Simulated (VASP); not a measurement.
OSZICAR of a VASP run on IrO₂ (rutile):

### OSZICAR
```
       N       E                     dE             d eps       ncg     rms          rms(c)
DAV:   1     0.486192426630E+03    0.48619E+03   -0.21505E+04  3008   0.166E+03
DAV:   2     0.221191214541E+02   -0.46407E+03   -0.45483E+03  3093   0.478E+02
DAV:   3    -0.371128704547E+02   -0.59232E+02   -0.57877E+02  4392   0.163E+02
DAV:   4    -0.395395280272E+02   -0.24267E+01   -0.23791E+01  3673   0.325E+01
DAV:   5    -0.396163914660E+02   -0.76863E-01   -0.76780E-01  4094   0.594E+00    0.461E+01
DAV:   6    -0.328071941777E+02    0.68092E+01   -0.51687E+01  4518   0.630E+01    0.218E+01
DAV:   7    -0.319891232646E+02    0.81807E+00   -0.70283E+00  4578   0.310E+01    0.139E+01
DAV:   8    -0.318702961989E+02    0.11883E+00   -0.75160E-01  4688   0.941E+00    0.120E+00
DAV:   9    -0.318660655339E+02    0.42307E-02   -0.31279E-02  3671   0.140E+00    0.613E-01
DAV:  10    -0.318631444656E+02    0.29211E-02   -0.97244E-03  4218   0.117E+00    0.151E-01
DAV:  11    -0.318629808085E+02    0.16366E-03   -0.16339E-03  3621   0.279E-01    0.542E-02
DAV:  12    -0.318629907815E+02   -0.99730E-05   -0.78460E-05  3965   0.121E-01    0.315E-02
DAV:  13    -0.318629911631E+02   -0.38157E-06   -0.15828E-05  3645   0.297E-02    0.582E-03
DAV:  14    -0.318629912475E+02   -0.84375E-07   -0.80214E-07  3928   0.715E-03
   1 F= -.31862991E+02 E0= -.31863109E+02  d E =-.318630E+02
       N       E                     dE             d eps       ncg     rms          rms(c)
DAV:   1    -0.318708538651E+02   -0.78627E-02   -0.97896E-01  3004   0.771E+00    0.818E-01
DAV:   2    -0.318666753557E+02    0.41785E-02   -0.31189E-02  4024   0.162E+00    0.485E-01
DAV:   3    -0.318639211148E+02    0.27542E-02   -0.42658E-03  4000   0.534E-01    0.142E-01
DAV:   4    -0.318638397423E+02    0.81373E-04   -0.89039E-04  4010   0.238E-01    0.435E-02
DAV:   5    -0.318638350536E+02    0.46887E-05   -0.61507E-05  3843   0.809E-02    0.168E-02
DAV:   6    -0.318638345262E+02    0.52739E-06   -0.59536E-06  4095   0.190E-02    0.571E-03
DAV:   7    -0.318638348092E+02   -0.28306E-06   -0.76252E-07  3406   0.746E-03    0.248E-03
DAV:   8    -0.318638348787E+02   -0.69443E-07   -0.76419E-08  1930   0.261E-03
   2 F= -.31863835E+02 E0= -.31864158E+02  d E =-.843631E-03
       N       E                     dE             d eps       ncg     rms          rms(c)
DAV:   1    -0.318662729613E+02   -0.24382E-02   -0.18163E-01  3004   0.332E+00    0.353E-01
DAV:   2    -0.318654865158E+02    0.78645E-03   -0.57978E-03  4029   0.696E-01    0.209E-01
DAV:   3    -0.318649717765E+02    0.51474E-03   -0.80033E-04  3979   0.232E-01    0.605E-02
DAV:   4    -0.318649586737E+02    0.13103E-04   -0.16611E-04  3948   0.101E-01    0.178E-02
DAV:   5    -0.318649579575E+02    0.71625E-06   -0.10907E-05  3814   0.331E-02    0.690E-03
DAV:   6    -0.318649578889E+02    0.68555E-07   -0.10798E-06  3893   0.824E-03    0.232E-03
DAV:   7    -0.318649579393E+02   -0.50361E-07   -0.95707E-08  1772   0.280E-03
   3 F= -.31864958E+02 E0= -.31865193E+02  d E =-.196669E-02
       N       E                     dE             d eps       ncg     rms          rms(c)
DAV:   1    -0.318653520197E+02   -0.39413E-03   -0.11659E-01  3000   0.266E+00    0.136E-01
DAV:   2    -0.318653738090E+02   -0.21789E-04   -0.23441E-03  4062   0.435E-01    0.779E-02
DAV:   3    -0.318653232614E+02    0.50548E-04   -0.70311E-05  3948   0.631E-02    0.383E-02
DAV:   4    -0.318653136683E+02    0.95931E-05   -0.17721E-05  4074   0.337E-02    0.109E-02
DAV:   5    -0.318653136103E+02    0.57965E-07   -0.16266E-06  4168   0.136E-02    0.424E-03
DAV:   6    -0.318653136239E+02   -0.13622E-07   -0.82241E-08  1716   0.294E-03
   4 F= -.31865314E+02 E0= -.31865543E+02  d E =-.355685E-03
       N       E                     dE             d eps       ncg     rms          rms(c)
DAV:   1    -0.318653293434E+02   -0.15733E-04   -0.64718E-03  3006   0.627E-01    0.319E-02
DAV:   2    -0.318653306656E+02   -0.13222E-05   -0.13060E-04  4035   0.102E-01    0.181E-02
DAV:   3    -0.318653278906E+02    0.27750E-05   -0.39478E-06  3982   0.149E-02    0.897E-03
DAV:   4    -0.318653273805E+02    0.51012E-06   -0.95755E-07  3799   0.766E-03    0.241E-03
DAV:   5    -0.318653273734E+02    0.71013E-08   -0.70487E-08  1633   0.305E-03
   5 F= -.31865327E+02 E0= -.31865556E+02  d E =-.369434E-03
```

Problem. Which electronic solver shows in the log?

Solution. It is blocked Davidson (ALGO = Normal, or the opening steps of other solvers). The INCAR had ALGO = Normal.

Problem. Can the final energy be trusted as converged?

Solution. The run converged. It stopped with EDIFF = 1E-7, NELM = 100, NSW = 30 and EDIFFG = -0.01 after 5 ionic steps (vdW-DF-cx, plane waves, VASP's PBE PAW potentials (set 64)).

The compound is IrO2 in the rutile structure. This cell is one point of a volume scan, at 1.03 of the reference volume. Symmetry was kept, so distortions that lower it aren't found.
